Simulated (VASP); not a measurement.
OSZICAR of a VASP run on FeO (rock salt, AFM-II order):

### OSZICAR
```
       N       E                     dE             d eps       ncg     rms          rms(c)
DAV:   1     0.256271086112E+03    0.25627E+03   -0.14007E+04 10576   0.191E+03
DAV:   2     0.587679357648E+01   -0.25039E+03   -0.24177E+03 10600   0.407E+02
DAV:   3    -0.336067210570E+02   -0.39484E+02   -0.37760E+02 15782   0.169E+02
DAV:   4    -0.353443677210E+02   -0.17376E+01   -0.16942E+01 14388   0.357E+01
DAV:   5    -0.353809284850E+02   -0.36561E-01   -0.36481E-01 14864   0.472E+00    0.225E+01
DAV:   6    -0.312381884720E+02    0.41427E+01   -0.65536E+01 16556   0.111E+02    0.250E+01
DAV:   7    -0.299017842449E+02    0.13364E+01   -0.10594E+01 16444   0.713E+01    0.127E+01
DAV:   8    -0.299870872575E+02   -0.85303E-01   -0.13962E+00 11308   0.102E+01    0.775E+00
DAV:   9    -0.299411427895E+02    0.45944E-01   -0.25332E-01 17920   0.114E+01    0.160E+00
DAV:  10    -0.299424019446E+02   -0.12592E-02   -0.76231E-02 14246   0.642E+00    0.450E-01
DAV:  11    -0.299411231324E+02    0.12788E-02   -0.21392E-02 16288   0.223E+00    0.102E-01
DAV:  12    -0.299412137716E+02   -0.90639E-04   -0.12520E-03 10830   0.357E-01    0.704E-02
DAV:  13    -0.299412082400E+02    0.55316E-05   -0.28622E-04 14070   0.236E-01    0.300E-02
DAV:  14    -0.299412044258E+02    0.38142E-05   -0.15177E-05 13144   0.732E-02    0.140E-02
DAV:  15    -0.299412043704E+02    0.55430E-07   -0.58600E-06  9812   0.329E-02
   1 F= -.30781870E+02 E0= -.30781290E+02  d E =-.307819E+02  mag=     0.0000
```

### Question
Which electronic solver shows in the log?

### Answer
It is blocked Davidson (ALGO = Normal, or the opening steps of other solvers). The INCAR had ALGO = Normal.

### Question
How was spin treated?

### Answer
Collinear spin (ISPIN = 2): the summary line carries one mag value, 0.00 μB in the cell.

### Question
Can the final energy be trusted as converged?

### Answer
The calculation finished and met its thresholds. It stopped with EDIFF = 1E-6, NELM = 100, NSW = 60 and EDIFFG = -0.02 after 1 ionic step (PBE GGA with D3 dispersion (Becke-Johnson damping), plane waves, VASP's PBE PAW potentials (set 64)).

The compound is FeO in the rock salt, AFM-II order structure. It was relaxed first, which changed the volume by -6 % and also the shape: the cell is no longer cubic but rhombohedral (R-3m), strongly stretched along the body diagonal of the rock salt cube and shrunk across it. The start is the result of an earlier pass.
